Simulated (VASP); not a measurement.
Collinear spin orders of MnSb (NiAs type), each at the geometry relaxed in the ferromagnetic state (one order's cell is shown).

```
MnSb
1.0
    2.03971    -3.53288     0.00000
    2.03971     3.53288     0.00000
    0.00000     0.00000     5.59614
Mn Sb
2 2
Direct
  0.00000   0.00000   0.50000
  0.00000   0.00000   0.00000
  0.33333   0.66667   0.25000
  0.66667   0.33333   0.75000
```
Starting moments (μB, in the order of the record's atoms Mn Mn Sb Sb): 3.2 3.2 0.0 0.0.

The numbers are results of PBE GGA, VASP's PBE PAW potentials (set 64) (plane waves; VASP), not measurements. Settings: 400 eV cut-off, 10×10×6 Γ-centred mesh, Gaussian smearing of 0.050 eV, potentials Mn_pv Sb.

The cells have different k-meshes, which leaves a few meV/atom of noise.

### Question
Which of these orders lies lowest, and by how much: ferromagnetic; moments alternating along a3 (doubled cell); moments of sites 2 reversed; moments alternating along a1 (doubled cell)?

### Answer
The order «ferromagnetic» lies lowest, by 14.6 meV/atom.
```csv
order,energy over the lowest (meV/atom),largest site moment (μB)
ferromagnetic,0.0,3.22
moments alternating along a3 (doubled cell),14.6,3.04
moments of sites 2 reversed,54.8,3.12
moments alternating along a1 (doubled cell),29.6,3.01
```

The compound is MnSb in the NiAs type structure. It was relaxed first, which changed the volume by -6 %.
